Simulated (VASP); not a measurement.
Level of theory: PBEsol GGA, VASP's PBE PAW potentials (set 64) (plane waves; VASP).

The input files of a VASP run:

### POSCAR
```
MoSe2
1.0
  1.6342173943  -2.8305479709   0.0000000000
  1.6342173943   2.8305479709   0.0000000000
  0.0000000000   0.0000000000  12.9409767287
Mo Se
2 4
Cart
  1.6342173943   0.9435178773   3.2352441822
  1.6342173943  -0.9435178773   9.7057325465
  1.6342173943   0.9435178773  11.3728600193
  1.6342173943  -0.9435178773   4.9023716549
  1.6342173943  -0.9435178773   1.5681167094
  1.6342173943   0.9435178773   8.0386050738
```

KPOINTS:
```
Automatic mesh
0
Gamma
8 8 2
0 0 0
```

INCAR:
```
# general
SYSTEM   =  MoSe2
PREC     =  Accurate
ENCUT    =  500
LREAL    =  .False.
LASPH    =  .True.

# electronic loop
EDIFF    =  1E-6
NELM     =  100   # most electronic steps
ALGO     =  Normal   # blocked Davidson
LMAXMIX  =  4

# smearing
ISMEAR   =  0   # Gaussian
SIGMA    =  0.05

# functional
GGA      =  PS   # PBEsol

# ions
IBRION   =  2
NSW      =  40   # most ionic steps
ISIF     =  3   # ions, shape and volume
EDIFFG   =  -0.02   # ionic stop

# output
LWAVE    =  .False.
LCHARG   =  .False.
```

POTCAR, in this order: Mo_sv Se (PBE.64 set). Program: vasp_std.

Output of the run:

### OSZICAR
```
       N       E                     dE             d eps       ncg     rms          rms(c)
DAV:   1     0.430838566904E+03    0.43084E+03   -0.28458E+04  1408   0.152E+03
DAV:   2    -0.207446492102E+02   -0.45158E+03   -0.44154E+03  1576   0.377E+02
DAV:   3    -0.448820636472E+02   -0.24137E+02   -0.23979E+02  1606   0.739E+01
DAV:   4    -0.453598652158E+02   -0.47780E+00   -0.47665E+00  1518   0.994E+00
DAV:   5    -0.453707495325E+02   -0.10884E-01   -0.10881E-01  1619   0.131E+00    0.273E+01
DAV:   6    -0.439858846148E+02    0.13849E+01   -0.16066E+01  1365   0.207E+01    0.762E+00
DAV:   7    -0.436347455747E+02    0.35114E+00   -0.10054E+01  1406   0.143E+01    0.708E+00
DAV:   8    -0.432609755993E+02    0.37377E+00   -0.16379E+00  1584   0.650E+00    0.177E+00
DAV:   9    -0.432633780359E+02   -0.24024E-02   -0.14046E-01  1605   0.178E+00    0.973E-01
DAV:  10    -0.432586189288E+02    0.47591E-02   -0.31339E-02  1570   0.101E+00    0.126E-01
DAV:  11    -0.432587679198E+02   -0.14899E-03   -0.97023E-04  1495   0.171E-01    0.586E-02
DAV:  12    -0.432587341742E+02    0.33746E-04   -0.23354E-04  1619   0.846E-02    0.150E-02
DAV:  13    -0.432587396261E+02   -0.54519E-05   -0.36625E-05  1478   0.329E-02    0.125E-02
DAV:  14    -0.432587395805E+02    0.45633E-07   -0.55626E-06  1328   0.133E-02
   1 F= -.43258740E+02 E0= -.43258740E+02  d E =-.432587E+02
       N       E                     dE             d eps       ncg     rms          rms(c)
DAV:   1    -0.432782363439E+02   -0.19497E-01   -0.44909E-01  1275   0.522E+00    0.136E+00
DAV:   2    -0.432651438515E+02    0.13092E-01   -0.16107E-01  1402   0.232E+00    0.461E-01
DAV:   3    -0.432595142835E+02    0.56296E-02   -0.44119E-02  1445   0.859E-01    0.203E-01
DAV:   4    -0.432587148479E+02    0.79944E-03   -0.47125E-03  1430   0.408E-01    0.759E-02
DAV:   5    -0.432587247635E+02   -0.99156E-05   -0.48747E-04  1645   0.120E-01    0.862E-02
DAV:   6    -0.432587053462E+02    0.19417E-04   -0.15946E-04  1492   0.573E-02    0.141E-02
DAV:   7    -0.432587046579E+02    0.68830E-06   -0.19389E-05  1453   0.289E-02    0.855E-03
DAV:   8    -0.432587042737E+02    0.38416E-06   -0.15516E-06   964   0.797E-03
   2 F= -.43258704E+02 E0= -.43258704E+02  d E =0.353067E-04
       N       E                     dE             d eps       ncg     rms          rms(c)
DAV:   1    -0.432642248571E+02   -0.55202E-02   -0.11817E-01  1275   0.267E+00    0.707E-01
DAV:   2    -0.432606974228E+02    0.35274E-02   -0.40073E-02  1402   0.117E+00    0.233E-01
DAV:   3    -0.432593132867E+02    0.13841E-02   -0.11320E-02  1415   0.432E-01    0.104E-01
DAV:   4    -0.432591035209E+02    0.20977E-03   -0.12678E-03  1377   0.212E-01    0.418E-02
DAV:   5    -0.432591126005E+02   -0.90796E-05   -0.15113E-04  1630   0.645E-02    0.476E-02
DAV:   6    -0.432591113697E+02    0.12308E-05   -0.50574E-05  1458   0.314E-02    0.697E-03
DAV:   7    -0.432591110330E+02    0.33670E-06   -0.61520E-06  1233   0.158E-02
   3 F= -.43259111E+02 E0= -.43259111E+02  d E =-.371452E-03
       N       E                     dE             d eps       ncg     rms          rms(c)
DAV:   1    -0.432611347226E+02   -0.20234E-02   -0.62317E-02  1289   0.163E+00    0.295E-01
DAV:   2    -0.432600598657E+02    0.10749E-02   -0.12992E-02  1457   0.666E-01    0.146E-01
DAV:   3    -0.432596362500E+02    0.42362E-03   -0.23842E-03  1431   0.204E-01    0.497E-02
DAV:   4    -0.432595965513E+02    0.39699E-04   -0.28953E-04  1366   0.990E-02    0.420E-02
DAV:   5    -0.432595976890E+02   -0.11377E-05   -0.21319E-05  1636   0.243E-02    0.239E-02
DAV:   6    -0.432595939595E+02    0.37296E-05   -0.18889E-05  1298   0.165E-02    0.377E-03
DAV:   7    -0.432595940531E+02   -0.93661E-07   -0.18286E-06   884   0.841E-03
   4 F= -.43259594E+02 E0= -.43259594E+02  d E =-.483020E-03
       N       E                     dE             d eps       ncg     rms          rms(c)
DAV:   1    -0.432683491586E+02   -0.87552E-02   -0.33423E-01  1289   0.377E+00    0.679E-01
DAV:   2    -0.432626018602E+02    0.57473E-02   -0.69631E-02  1428   0.154E+00    0.339E-01
DAV:   3    -0.432603451542E+02    0.22567E-02   -0.12600E-02  1430   0.471E-01    0.115E-01
DAV:   4    -0.432601340522E+02    0.21110E-03   -0.15242E-03  1352   0.226E-01    0.968E-02
DAV:   5    -0.432601451423E+02   -0.11090E-04   -0.10864E-04  1675   0.550E-02    0.545E-02
DAV:   6    -0.432601287491E+02    0.16393E-04   -0.99290E-05  1420   0.379E-02    0.863E-03
DAV:   7    -0.432601288975E+02   -0.14842E-06   -0.99578E-06  1389   0.187E-02
   5 F= -.43260129E+02 E0= -.43260129E+02  d E =-.101786E-02
       N       E                     dE             d eps       ncg     rms          rms(c)
DAV:   1    -0.432618016106E+02   -0.16729E-02   -0.59727E-02  1248   0.151E+00    0.220E-01
DAV:   2    -0.432609120153E+02    0.88960E-03   -0.95780E-03  1488   0.527E-01    0.138E-01
DAV:   3    -0.432605958842E+02    0.31613E-03   -0.15227E-03  1324   0.181E-01    0.475E-02
DAV:   4    -0.432605342687E+02    0.61616E-04   -0.35263E-04  1383   0.993E-02    0.201E-02
DAV:   5    -0.432605343318E+02   -0.63082E-07   -0.14216E-05  1327   0.185E-02    0.115E-02
DAV:   6    -0.432605338120E+02    0.51976E-06   -0.11232E-06   874   0.558E-03
   6 F= -.43260534E+02 E0= -.43260534E+02  d E =-.404915E-03
       N       E                     dE             d eps       ncg     rms          rms(c)
DAV:   1    -0.432727178071E+02   -0.12183E-01   -0.53418E-01  1248   0.452E+00    0.662E-01
DAV:   2    -0.432647355554E+02    0.79823E-02   -0.88492E-02  1480   0.159E+00    0.414E-01
DAV:   3    -0.432618610444E+02    0.28745E-02   -0.13923E-02  1331   0.546E-01    0.142E-01
DAV:   4    -0.432613085719E+02    0.55247E-03   -0.31715E-03  1362   0.296E-01    0.602E-02
DAV:   5    -0.432613131026E+02   -0.45307E-05   -0.12609E-04  1487   0.551E-02    0.345E-02
DAV:   6    -0.432613103620E+02    0.27406E-05   -0.11819E-05  1476   0.143E-02    0.167E-02
DAV:   7    -0.432613099448E+02    0.41723E-06   -0.32225E-06  1074   0.898E-03
   7 F= -.43261310E+02 E0= -.43261310E+02  d E =-.118105E-02
```

**OUTCAR**
```
------------------------ aborting loop because EDIFF is reached ----------------------------------------
  FORCE on cell =-STRESS in cart. coord.  units (eV):
  Direction    XX          YY          ZZ          XY          YZ          ZX
  --------------------------------------------------------------------------------------
  Total        0.0202576      0.0202576      0.1069135      0.0000000     -0.0000000      0.0000000
  in kB        0.2680901      0.2680902      1.4148993      0.0000000     -0.0000000      0.0000000
  external PRESSURE =       0.6503599 kB  Pullay stress =       0.0000000 kB
  volume of cell :      121.06
      direct lattice vectors                 reciprocal lattice vectors
     1.635861493 -2.833395634 -0.000000000     0.305649349 -0.176466708 -0.000000000
     1.635861493  2.833395634  0.000000000     0.305649349  0.176466708 -0.000000000
     0.000000000 -0.000000000 13.059725845     0.000000000 -0.000000000  0.076571286
  FREE ENERGIE OF THE ION-ELECTRON SYSTEM (eV)
  ---------------------------------------------------
  free  energy   TOTEN  =       -43.2613099448 eV

  energy  without entropy=      -43.2613099448  energy(sigma->0) =      -43.26130994

 reached required accuracy - stopping structural energy minimisation
```
(Selected blocks of OUTCAR.)

**CONTCAR**
```
MoSe2
   1.00000000000000
     1.6358614927067356   -2.8333956341088267   -0.0000000000000000
     1.6358614927067356    2.8333956341088267    0.0000000000000000
     0.0000000000000000   -0.0000000000000000   13.0597258452367235
  Mo              Se
     2     4
Direct
     0.3333330000000032    0.6666669999999968    0.2500000000000000
     0.6666669999999968    0.3333330000000032    0.7500000000000000
     0.3333330000000032    0.6666669999999968    0.8775691036930261
     0.6666669999999968    0.3333330000000032    0.3775691036930262
     0.6666669999999968    0.3333330000000032    0.1224308963069738
     0.3333330000000032    0.6666669999999968    0.6224308963069739
```

Without a dispersion term in the relaxation, distances and binding between the weakly bound layers, chains or molecules are unreliable, and so is what depends on them.

The compound is MoSe2 in the 2H layered structure. This run relaxes it. Symmetry was kept, so distortions that lower it aren't found.
